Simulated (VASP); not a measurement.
Computed with LDA (Ceperley-Alder, Perdew-Zunger), VASP's LDA PAW potentials (set 64) (plane waves; VASP).

VASP input:

**POSCAR**
```
SnTe
1
    0.0000000000     2.8157662755     2.8157662755
    2.8157662755     0.0000000000     2.8157662755
    2.8157662755     2.8157662755     0.0000000000
Sn Te
1 1
Direct
  0.0000000000   0.0000000000   0.0000000000
  0.5000000000   0.5000000000   0.5000000000
```

KPOINTS:
```
Automatic mesh
0
Gamma
11 11 11
0 0 0
```

**INCAR**
```
SYSTEM = SnTe
PREC = Accurate
ENCUT = 500
EDIFF = 1E-6
NELM = 100
ALGO = Normal
LREAL = .FALSE.
LASPH = .TRUE.
ISMEAR = 1
SIGMA = 0.1
LMAXMIX = 4
LWAVE = .FALSE.
LCHARG = .FALSE.
IBRION = 2
ISIF = 3
NSW = 40
EDIFFG = -0.02
PSTRESS = 450
```

POTCAR, in this order: Sn_d Te (LDA.64 set). Program: vasp_std.

Output

### OSZICAR
```
       N       E                     dE             d eps       ncg     rms          rms(c)
DAV:   1     0.123908672003E+03    0.12391E+03   -0.97577E+03  1608   0.180E+03
DAV:   2     0.268762174904E+01   -0.12122E+03   -0.11863E+03  1670   0.390E+02
DAV:   3    -0.747168457303E+01   -0.10159E+02   -0.99853E+01  2072   0.989E+01
DAV:   4    -0.772846557588E+01   -0.25678E+00   -0.25640E+00  1832   0.164E+01
DAV:   5    -0.773795896850E+01   -0.94934E-02   -0.94930E-02  2264   0.320E+00    0.102E+01
DAV:   6    -0.769592639285E+01    0.42033E-01   -0.20927E-02  2074   0.143E+00    0.624E+00
DAV:   7    -0.767641235716E+01    0.19514E-01   -0.22059E-02  1930   0.123E+00    0.163E-01
DAV:   8    -0.767599846001E+01    0.41390E-03   -0.22024E-03  2048   0.522E-01    0.104E-01
DAV:   9    -0.767601146212E+01   -0.13002E-04   -0.16428E-04  1910   0.858E-02    0.488E-02
DAV:  10    -0.767600994147E+01    0.15207E-05   -0.63401E-06  1934   0.214E-02    0.229E-02
DAV:  11    -0.767601014026E+01   -0.19879E-06   -0.11950E-06  1174   0.817E-03
   1 F= 0.48646886E+01 E0= 0.48648324E+01  d E =0.486469E+01
       N       E                     dE             d eps       ncg     rms          rms(c)
DAV:   1    -0.213498826958E+02   -0.13674E+02   -0.28128E+02  2078   0.247E+02    0.373E+01
DAV:   2    -0.509955348934E+01    0.16250E+02   -0.41650E+01  1988   0.263E+02    0.938E+00
DAV:   3    -0.286247498349E+01    0.22371E+01   -0.37497E+00  2286   0.386E+01    0.498E+00
DAV:   4    -0.252640799413E+01    0.33607E+00   -0.84543E-01  2398   0.132E+01    0.137E+00
DAV:   5    -0.252381956196E+01    0.25884E-02   -0.40017E-02  1754   0.193E+00    0.986E-01
DAV:   6    -0.252098467453E+01    0.28349E-02   -0.31626E-03  2494   0.942E-01    0.268E-01
DAV:   7    -0.252016227520E+01    0.82240E-03   -0.14948E-03  2404   0.588E-01    0.176E-01
DAV:   8    -0.252015933522E+01    0.29400E-05   -0.20644E-04  2112   0.249E-01    0.107E-01
DAV:   9    -0.252015145944E+01    0.78758E-05   -0.22477E-05  1952   0.126E-01    0.440E-02
DAV:  10    -0.252015112360E+01    0.33584E-06   -0.16909E-06  1188   0.237E-02
   2 F= 0.66055038E+01 E0= 0.66059673E+01  d E =0.174082E+01
       N       E                     dE             d eps       ncg     rms          rms(c)
DAV:   1    -0.161150306435E+02   -0.13595E+02   -0.26400E+02  2126   0.460E+02    0.201E+01
DAV:   2    -0.903409492351E+01    0.70809E+01   -0.15428E+01  2030   0.675E+01    0.801E+00
DAV:   3    -0.709441436338E+01    0.19397E+01   -0.55106E+00  2318   0.389E+01    0.972E-01
DAV:   4    -0.701100362075E+01    0.83411E-01   -0.21082E-01  1916   0.408E+00    0.191E+00
DAV:   5    -0.698616420287E+01    0.24839E-01   -0.12146E-02  2350   0.148E+00    0.979E-01
DAV:   6    -0.698151811470E+01    0.46461E-02   -0.85110E-03  1964   0.165E+00    0.915E-02
DAV:   7    -0.698149594666E+01    0.22168E-04   -0.12761E-04  2224   0.180E-01    0.842E-02
DAV:   8    -0.698147002850E+01    0.25918E-04   -0.47572E-05  1904   0.996E-02    0.628E-03
DAV:   9    -0.698146974089E+01    0.28761E-06   -0.13168E-06  1156   0.214E-02
   3 F= 0.47033680E+01 E0= 0.47034451E+01  d E =-.161321E+00
       N       E                     dE             d eps       ncg     rms          rms(c)
DAV:   1    -0.692327537835E+01    0.58195E-01   -0.10984E-01  2030   0.665E+00    0.480E-01
DAV:   2    -0.691920507736E+01    0.40703E-02   -0.71243E-03  1952   0.189E+00    0.178E-01
DAV:   3    -0.691821427494E+01    0.99080E-03   -0.22756E-03  1960   0.964E-01    0.338E-02
DAV:   4    -0.691817136163E+01    0.42913E-04   -0.13131E-04  2118   0.110E-01    0.347E-02
DAV:   5    -0.691815989661E+01    0.11465E-04   -0.53697E-06  2140   0.274E-02    0.148E-02
DAV:   6    -0.691815894178E+01    0.95483E-06   -0.98034E-07   868   0.145E-02
   4 F= 0.47019586E+01 E0= 0.47019762E+01  d E =-.162730E+00
       N       E                     dE             d eps       ncg     rms          rms(c)
DAV:   1    -0.689963224039E+01    0.18528E-01   -0.95735E-03  2030   0.198E+00    0.143E-01
DAV:   2    -0.689928085820E+01    0.35138E-03   -0.61267E-04  1952   0.555E-01    0.522E-02
DAV:   3    -0.689919476054E+01    0.86098E-04   -0.19714E-04  1960   0.285E-01    0.972E-03
DAV:   4    -0.689919099776E+01    0.37628E-05   -0.11386E-05  2060   0.323E-02    0.103E-02
DAV:   5    -0.689918997204E+01    0.10257E-05   -0.30128E-07   802   0.800E-03    0.340E-03
DAV:   6    -0.689918988933E+01    0.82710E-07   -0.28800E-07   790   0.715E-03
   5 F= 0.47018817E+01 E0= 0.47018904E+01  d E =-.162807E+00
```

### OUTCAR
```
------------------------ aborting loop because EDIFF is reached ----------------------------------------
  FORCE on cell =-STRESS in cart. coord.  units (eV):
  Direction    XX          YY          ZZ          XY          YZ          ZX
  --------------------------------------------------------------------------------------
  Total       11.6006132     11.6006132     11.6006132      0.0000000      0.0000000      0.0000000
  in kB      449.9822195    449.9822195    449.9822195      0.0000000      0.0000000      0.0000000
  external PRESSURE =      -0.0177805 kB  Pullay stress =     450.0000000 kB
  volume of cell :       41.30
      direct lattice vectors                 reciprocal lattice vectors
     0.000000000  2.743607997  2.743607997    -0.182241778  0.182241778  0.182241778
     2.743607997 -0.000000000  2.743607997     0.182241778 -0.182241778  0.182241778
     2.743607997  2.743607997 -0.000000000     0.182241778  0.182241778 -0.182241778
 POSITION                                       TOTAL-FORCE (eV/Angst)
 -----------------------------------------------------------------------------------
      0.00000      0.00000      0.00000        -0.000000     -0.000000     -0.000000
      2.74361      2.74361      2.74361         0.000000      0.000000      0.000000
 -----------------------------------------------------------------------------------
    total drift:                               -0.000000      0.000000      0.000000
  FREE ENERGIE OF THE ION-ELECTRON SYSTEM (eV)
  ---------------------------------------------------
  free  energy   TOTEN  =        -6.8991898893 eV

  energy  without entropy=       -6.8991638745  energy(sigma->0) =       -6.89918122
  enthalpy is  TOTEN    =         4.7018817152 eV   P V=       11.6010716046

 reached required accuracy - stopping structural energy minimisation
```
(Selected blocks of OUTCAR.)

CONTCAR:
```
SnTe
   1.00000000000000
     0.0000000000000000    2.7436079973146477    2.7436079973146477
     2.7436079973146477   -0.0000000000000000    2.7436079973146477
     2.7436079973146477    2.7436079973146477   -0.0000000000000000
  Sn              Te
     1     1
Direct
     0.0000000000000000    0.0000000000000000    0.0000000000000000
     0.5000000000000000    0.5000000000000000    0.5000000000000000
```

Energy and stress use the plane-wave basis of the starting cell.

The compound is SnTe in the rock salt structure, which distorts at low temperature. This run relaxes it under an external pressure of 45 GPa, where rock salt is hypothetical: real SnTe leaves it at much lower pressure and ends up in the CsCl structure. Symmetry was kept, so distortions that lower it aren't found.
